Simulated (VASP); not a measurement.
# LiHfMg3Cu3 (Amm2) in VASP: single point with PBEsol

Aim: the single point of LiHfMg3Cu3 with PBEsol.

All numbers are computed with VASP 6.6.1; they aren't measurements. Logs are shortened: lines on timing, memory, paths and dates and some standing lists are left out, and cuts for length are marked.

## 1. The cell of the first run

The structure is orthorhombic, space group Amm2 (No. 38). The conventional cell has a = 3.202 Å, b = 8.960 Å, c = 9.103 Å, α = 90.00°, β = 90.00°, γ = 90.00°. Within 3.5 Å of Hf (site symmetry mm2) lie 6 Cu at 2.64 to 2.69 Å and 2 Li at 2.96 Å and 4 Mg at 3.14 to 3.24 Å and 2 Hf at 3.20 Å. Cu (site symmetry mm2) has 2 Hf at 2.64 Å and 6 Mg at 2.71 to 2.74 Å and 6 Cu at 3.03 to 3.36 Å within 3.5 Å. Within 3.5 Å of Cu (site symmetry m) lie 2 Hf at 2.69 Å and 6 Mg at 2.78 to 2.83 Å and 4 Cu at 3.03 to 3.36 Å and 2 Li at 3.12 to 3.28 Å. Within 3.6 Å of Mg (site symmetry mm2) lie 6 Cu at 2.74 to 2.83 Å and 2 Li at 2.79 Å and 6 Mg at 3.01 to 3.38 Å. Within 3.6 Å of Mg (site symmetry m) lie 6 Cu at 2.71 to 2.79 Å and 2 Li at 2.81 Å and 4 Mg at 3.01 to 3.38 Å and 2 Hf at 3.14 to 3.24 Å. Within 3.7 Å of Li (site symmetry mm2) lie 6 Mg at 2.79 to 2.81 Å and 2 Hf at 2.96 Å and 4 Cu at 3.12 to 3.28 Å and 2 Li at 3.20 Å.

## 2. Single point, PBEsol

INCAR reads:

```
PREC = Accurate
ENCUT = 520
EDIFF = 1E-6
ISMEAR = -1
SIGMA = 0.03
LREAL = False
LASPH = True
NELM = 80
ALGO = Normal
ISIF = 2
LWAVE = False
LCHARG = False
GGA = PS
NBANDS = 36
```

KPOINTS reads:

```
regular mesh
0
Gamma
  10 6 6
```

POSCAR reads:

```
LiHfMg3Cu3
1.0
    3.2021726626      0.0000000000      0.0000000000
    0.0000000000      4.4802282313      4.5513436371
    0.0000000000     -4.4802282313      4.5513436371
Hf Cu Mg Li
1 3 3 1
Direct
    0.5000000000      0.6173569605      0.6173569605
    0.0000000000      0.3864481954      0.3864481954
    0.0000000000      0.8607346116      0.3795563253
    0.0000000000      0.3795563253      0.8607346116
    0.5000000000      0.1423131462      0.1423131462
    0.5000000000      0.6130530957      0.1253004721
    0.5000000000      0.1253004721      0.6130530957
    0.0000000000      0.8914371934      0.8914371934
```

Potentials or basis: VASP PAW PBE potentials, release 64 (Hf_pv, Cu, Mg, Li_sv).

Launch:

```sh
$ cat potpaw_PBE.64/Hf_pv/POTCAR potpaw_PBE.64/Cu/POTCAR potpaw_PBE.64/Mg/POTCAR potpaw_PBE.64/Li_sv/POTCAR > POTCAR
$ mpirun -np 1 vasp_std > vasp.out
```

OUTCAR:

```text
PREC = Accurate
   ENCUT = 520
   EDIFF = 1E-6
   ISMEAR = -1
   LREAL = False
   LASPH = True
   NELM = 80
   ISIF = 2
   GGA = PS

 ion  position               nearest neighbor table
   1  0.500  0.617  0.617-   2 2.64   2 2.64   4 2.69   3 2.69   3 2.69   4 2.69   8 2.96   8 2.96
                             7 3.14   6 3.14   7 3.24   6 3.24
   2  0.000  0.386  0.386-   1 2.64   1 2.64   7 2.71   6 2.71   6 2.71   7 2.71   5 2.74   5 2.74

   3  0.000  0.861  0.380-   1 2.69   1 2.69   7 2.78   7 2.78   6 2.79   6 2.79   5 2.83   5 2.83

   4  0.000  0.380  0.861-   1 2.69   1 2.69   6 2.78   6 2.78   7 2.79   7 2.79   5 2.83   5 2.83

   5  0.500  0.142  0.142-   2 2.74   2 2.74   8 2.79   8 2.79   4 2.83   3 2.83   4 2.83   3 2.83
                             7 3.01   6 3.01   7 3.38   6 3.38
   6  0.500  0.613  0.125-   2 2.71   2 2.71   4 2.78   4 2.78   3 2.79   3 2.79   8 2.81   8 2.81
                             5 3.01   1 3.14   1 3.24   5 3.38
   7  0.500  0.125  0.613-   2 2.71   2 2.71   3 2.78   3 2.78   4 2.79   4 2.79   8 2.81   8 2.81
                             5 3.01   1 3.14   1 3.24   5 3.38
   8  0.000  0.891  0.891-   5 2.79   5 2.79   7 2.81   6 2.81   6 2.81   7 2.81   1 2.96   1 2.96

  LATTYP: Found a base centered orthorhombic cell.
 ALAT       =     8.9604564626
 B/A-ratio  =     1.0158731659
 C/A-ratio  =     0.3573671359

  Lattice vectors:

 A1 = (   0.0000000000,   4.4802282313,  -4.5513436371)
 A2 = (   0.0000000000,   4.4802282313,   4.5513436371)
 A3 = (   3.2021726626,   0.0000000000,   0.0000000000)

Analysis of symmetry for initial positions (statically):
=====================================================================
 Subroutine PRICEL returns:
 Original cell was already a primitive cell.

 Routine SETGRP: Setting up the symmetry group for a
 base centered orthorhombic supercell.

 Subroutine GETGRP returns: Found  4 space group operations
 (whereof  4 operations were pure point group operations)
 out of a pool of  8 trial point group operations.

The static configuration has the point symmetry C_2v.

Analysis of symmetry for dynamics (positions and initial velocities):
=====================================================================
 Subroutine PRICEL returns:
 Original cell was already a primitive cell.

 Routine SETGRP: Setting up the symmetry group for a
 base centered orthorhombic supercell.

 Subroutine GETGRP returns: Found  4 space group operations
 (whereof  4 operations were pure point group operations)
 out of a pool of  8 trial point group operations.

The dynamic configuration has the point symmetry C_2v.

 Subroutine INISYM returns: Found  4 space group operations
 (whereof  4 operations are pure point group operations),
 and found     1 'primitive' translations

----------------------------------------------------------------------------------------

                                     Primitive cell

  volume of cell :     130.5914

  direct lattice vectors                    reciprocal lattice vectors
     3.202172663  0.000000000  0.000000000     0.312287970  0.000000000  0.000000000
     0.000000000  4.480228231  4.551343637     0.000000000  0.111601457  0.109857668
     0.000000000 -4.480228231  4.551343637     0.000000000 -0.111601457  0.109857668

  length of vectors
     3.202172663  6.386483689  6.386483689     0.312287970  0.156600104  0.156600104

  position of ions in fractional coordinates (direct lattice)
     0.500000000  0.617356960  0.617356960
     0.000000000  0.386448195  0.386448195
     0.000000000  0.860734612  0.379556325
     0.000000000  0.379556325  0.860734612
     0.500000000  0.142313146  0.142313146
     0.500000000  0.613053096  0.125300472
     0.500000000  0.125300472  0.613053096
     0.000000000  0.891437193  0.891437193

  ion indices of the primitive-cell ions
   primitive index   ion index
                 1           1
                 2           2
                 3           3
                 4           4
                 5           5
                 6           6
                 7           7
                 8           8

----------------------------------------------------------------------------------------

 KPOINTS: regular mesh

Automatic generation of k-mesh.
 Grid dimensions read from file:
 generate k-points for:   10    6    6

 Generating k-lattice:

  Cartesian coordinates                     Fractional coordinates (reciprocal lattice)
     0.031228797  0.000000000  0.000000000     0.100000000  0.000000000  0.000000000
     0.000000000  0.018600243  0.018309611     0.000000000  0.166666667  0.000000000
     0.000000000 -0.018600243  0.018309611     0.000000000  0.000000000  0.166666667

  Length of vectors
     0.031228797  0.026100017  0.026100017

  Shift w.r.t. Gamma in fractional coordinates (k-lattice)
     0.000000000  0.000000000  0.000000000

 Subroutine IBZKPT returns following result:
 ===========================================

 Found     78 irreducible k-points:

 Following reciprocal coordinates:
            Coordinates               Weight
  0.000000  0.000000  0.000000      1.000000
  0.100000  0.000000  0.000000      2.000000
  0.200000  0.000000  0.000000      2.000000
  0.300000  0.000000  0.000000      2.000000
  0.400000  0.000000  0.000000      2.000000
  0.500000  0.000000  0.000000      1.000000
[... 16 lines left out ...]
  0.400000  0.500000  0.000000      4.000000
  0.500000  0.500000  0.000000      2.000000
 [... further k-points ...]
   k-points           NKPTS =     78   k-points in BZ     NKDIM =     78   number of bands    NBANDS=     36
   number of dos      NEDOS =    301   number of ions     NIONS =      8
   total plane-waves  NPLWV =  55296
   dimension x,y,z NGX =    24 NGY =   48 NGZ =   48
   dimension x,y,z NGXF=    48 NGYF=   96 NGZF=   96
   ions per type =               1   3   3   1
   NGX,Y,Z   is equivalent  to a cutoff of  12.46, 12.49, 12.49 a.u.
   NGXF,Y,Z  is equivalent  to a cutoff of  24.92, 24.99, 24.99 a.u.
 SYSTEM =  unknown system
   PREC   = accura    normal or accurate (medium, high low for compatibility)
   ISTART =      0    job   : 0-new  1-cont  2-samecut
   ICHARG =      2    charge: 1-file 2-atom 10-const
   ISPIN  =      1    spin polarized calculation?
   LNONCOLLINEAR =      F non collinear calculations
   LSORBIT =      F    spin-orbit coupling
   LASPH  =      T    aspherical Exc in radial PAW
   ENCUT  =  520.0 eV  38.22 Ry    6.18 a.u.   5.95 11.87 11.87*2*pi/ulx,y,z
   NELM   =     80;   NELMIN=  2; NELMDL= -5     # of ELM steps
   EDIFF  = 0.1E-05   stopping-criterion for ELM
   LREAL  =      F    real-space projection
   EDIFFG = 0.1E-04   stopping-criterion for IOM
   NSW    =      0    number of steps for IOM
   IBRION =     -1    ionic relax: 0-MD 1-quasi-New 2-CG
   NFREE  =      0    steps in history (QN), initial steepest desc. (CG)
   ISIF   =      2    stress and relaxation
   ISYM   =      2    0-nonsym 1-usesym 2-fastsym
   POTIM  = 0.5000    time-step for ionic-motion
   TEBEG  =    0.0;   TEEND  =   0.0 temperature during run
   PSTRESS=    0.0 pullay stress
   NELECT =      52.0000    total number of electrons
   NUPDOWN=      -1.0000    fix difference up-down
   EMIN   =  10.00;   EMAX   =-10.00  energy-range for DOS
   EFERMI =   0.00;   METHOD = LEGACY
   ISMEAR =    -1;   SIGMA  =   0.03  broadening in eV -4-tet -1-fermi 0-gaus
   EFERMI_NEDOS =   21; number of points for ismear=-14 and -15
   IALGO  =     38    algorithm
   IMIX   =      4    mixing-type and parameters
     AMIX     =   0.40;   BMIX     =  1.00
     AMIX_MAG =   1.60;   BMIX_MAG =  1.00
  volume/ion in A,a.u.               =      16.32       110.16
  Fermi-wavevector in a.u.,A,eV,Ry     =   1.204401  2.275988 19.736363  1.450582
  Thomas-Fermi vector in A             =   2.340127
   LORBIT       =      0    0 simple, 1 ext, 2 COOP (PROOUT), +10 PAW based schemes
   GGA     = PS    functional components
   LHFCALC =     F    Hartree Fock is set to
   AEXX    =    0.0000 exact exchange contribution
   IVDW    =     0    specifies the selected vdW correction
   LEPSILON=     F    determine dielectric tensor
   LRPA    =     F    only Hartree local field effects (RPA)
 non-spin polarized calculation
  energy-cutoff  :      520.00
  volume of cell :      130.59
 maximum number of plane-waves:      3550
 NGX is ok and might be reduce to    24
   NGX = 11   NGY = 23   NGZ = 23

 number of electron      52.0000014 magnetization

 Free energy of the ion-electron system (eV)
  ---------------------------------------------------
  ext. energy  EPLUGINS =         0.00000000
  ---------------------------------------------------
  free energy    TOTEN  =       -30.83291437 eV

  energy without entropy =      -30.82066587  energy(sigma->0) =      -30.82679012

 E-fermi :   4.3810     XC(G=0): -10.4061

 val. band max:        4.3718827394   @ k =   0.4000   0.5000   0.3333
 cond. band min:       4.3837228920   @ k =   0.3000  -0.1667   0.1667
 fundamental gap:      0.0118401526
 Fermi energy:         4.3809929132

 k-point     1 :       0.0000    0.0000    0.0000
  band No.  band energies     occupation
      1     -40.7276      2.00000
      2     -26.3717      2.00000
      3     -26.3706      2.00000
      4     -26.0534      2.00000
      5      -3.3947      2.00000
      6      -0.3063      2.00000
[... 28 lines left out ...]
     35      10.6317      0.00000
     36      10.6683      0.00000

 k-point     2 :       0.1000    0.0000    0.0000
  band No.  band energies     occupation
      1     -40.7272      2.00000
      2     -26.3677      2.00000
      3     -26.3664      2.00000
      4     -26.0919      2.00000
      5      -3.2318      2.00000
      6      -0.2024      2.00000
[... 28 lines left out ...]
     35      10.9062      0.00000
     36      10.9240      0.00000

 k-point     3 :       0.2000    0.0000    0.0000
  band No.  band energies     occupation
      1     -40.7260      2.00000
      2     -26.3571      2.00000
      3     -26.3555      2.00000
      4     -26.1915      2.00000
      5      -2.7561      2.00000
      6       0.0519      2.00000
[... 28 lines left out ...]
     35      10.5488      0.00000
     36      10.6205      0.00000

 k-point     4 :       0.3000    0.0000    0.0000
  band No.  band energies     occupation
      1     -40.7247      2.00000
      2     -26.3442      2.00000
      3     -26.3419      2.00000
      4     -26.3120      2.00000
      5      -2.0033      2.00000
      6       0.2326      2.00000
[... 28 lines left out ...]
     35       9.2250      0.00000
     36       9.3086      0.00000

 k-point     5 :       0.4000    0.0000    0.0000
  band No.  band energies     occupation
      1     -40.7236      2.00000
      2     -26.4080      2.00000
      3     -26.3334      2.00000
      4     -26.3308      2.00000
      5      -1.0428      2.00000
      6       0.2451      2.00000
[... 655 lines left out ...]
 k-point    22 :       0.3000    0.5000    0.0000
  band No.  band energies     occupation
      1     -40.7247      2.00000
      2     -26.3443      2.00000
      3     -26.3419      2.00000
      4     -26.3120      2.00000
      5      -1.4388      2.00000
      6      -0.7946      2.00000
[... 28 lines left out ...]
     35       8.9021      0.00000
     36       9.5572      0.00000

 k-point    23 :       0.4000    0.5000    0.0000
  band No.  band energies     occupation
      1     -40.7236      2.00000
      2     -26.4080      2.00000
      3     -26.3335      2.00000
      4     -26.3309      2.00000
      5      -0.5999      2.00000
      6      -0.1143      2.00000
[... 28 lines left out ...]
     35       8.5471      0.00000
     36       9.2563      0.00000

 k-point    24 :       0.5000    0.5000    0.0000
  band No.  band energies     occupation
      1     -40.7231      2.00000
      2     -26.4441      2.00000
      3     -26.3294      2.00000
      4     -26.3267      2.00000
      5      -0.0770      2.00000
      6       0.2418      2.00000
[... 28 lines left out ...]
     35       8.4851      0.00000
     36       9.7722      0.00000

 [... further k-points ...]

------------------------ aborting loop because EDIFF is reached ----------------------------------------

  FORCE on cell =-STRESS in cart. coord.  units (eV):
  Direction    XX          YY          ZZ          XY          YZ          ZX
  --------------------------------------------------------------------------------------
  -------------------------------------------------------------------------------------
  Total       -0.6387067      0.0544281      0.1706643      0.0000000      0.0000000      0.0000000
  in kB       -7.8360560      0.6677579      2.0938174      0.0000000      0.0000000      0.0000000
  external PRESSURE =      -1.6914936 kB  Pullay stress =       0.0000000 kB

 VOLUME and BASIS-vectors are now :
 -----------------------------------------------------------------------------
  energy-cutoff  :      520.00
  volume of cell :      130.59
      direct lattice vectors                 reciprocal lattice vectors
     3.202172663  0.000000000  0.000000000     0.312287970  0.000000000  0.000000000
     0.000000000  4.480228231  4.551343637     0.000000000  0.111601457  0.109857668
     0.000000000 -4.480228231  4.551343637     0.000000000 -0.111601457  0.109857668

 POSITION                                       TOTAL-FORCE (eV/Angst)
 -----------------------------------------------------------------------------------
      1.60109      0.00000      5.61961         0.000000      0.000000      0.034551
      0.00000      0.00000      3.51772         0.000000      0.000000     -0.030136
      0.00000      2.15579      5.64499         0.000000      0.027793      0.014751
      0.00000     -2.15579      5.64499         0.000000     -0.027793      0.014751
      1.60109      0.00000      1.29543         0.000000      0.000000     -0.055119
      1.60109      2.18524      3.36050         0.000000      0.047253      0.000085
      1.60109     -2.18524      3.36050         0.000000     -0.047253      0.000085
      0.00000      0.00000      8.11447         0.000000      0.000000      0.021032
 -----------------------------------------------------------------------------------
    total drift:                                0.000000      0.000002     -0.000040

  FREE ENERGIE OF THE ION-ELECTRON SYSTEM (eV)
  ---------------------------------------------------
  free  energy   TOTEN  =       -30.8329143712 eV

  energy  without entropy=      -30.8206658727  energy(sigma->0) =      -30.82679012
```

Wall time 15 min (1 thread of AMD EPYC, shared host); peak memory 0.45 GiB.

Results:

* Free energy: -30.8329 eV
* Largest force: 0.055 eV/Å
* Band gap on the k mesh: zero (bands 26 and 27 overlap by 1.32 eV)

Forces on the atoms (eV/Å):
```
Hf   0.000  0.000  0.035
Cu   0.000  0.000 -0.030
Cu   0.000  0.028  0.015
Cu   0.000 -0.028  0.015
Mg   0.000  0.000 -0.055
Mg   0.000  0.047  0.000
Mg   0.000 -0.047  0.000
Li   0.000  0.000  0.021
```

Levels at points of the mesh, in eV from the Fermi level:
```tsv
k point	band 22	band 23	band 24	band 25	band 26	band 27	band 28	band 29	band 30	band 31
(0.00, 0.00, 0.00)	-2.86	-2.41	-1.91	-0.64	-0.54	-0.43	0.42	2.48	3.06	3.15
(0.50, 0.00, 0.00)	-1.67	-1.12	-0.91	-0.73	-0.64	-0.11	0.18	0.76	1.16	1.59
(0.00, 0.50, 0.00)	-2.64	-2.18	-2.04	-1.78	-0.33	1.10	1.25	1.52	3.05	3.21
(0.50, 0.50, 0.00)	-2.11	-2.00	-1.22	-0.94	-0.92	0.64	0.70	1.15	1.15	2.08
(0.00, 0.50, 0.50)	-2.94	-2.91	-0.62	-0.11	0.22	1.36	1.75	1.88	2.58	2.88
(0.50, 0.50, 0.50)	-2.22	-1.89	-1.66	-1.45	-0.92	-0.72	1.13	1.33	1.39	2.64
```

Caveat: the cutoff is under 1.25 times the usual one of these potentials, so pressure, stress and relaxed cells hold a basis-set (Pulay) error; the PAW data sets were made with another functional, which shifts forces and pressure a little; spin-orbit coupling is left out, which moves the levels of the heavy elements.
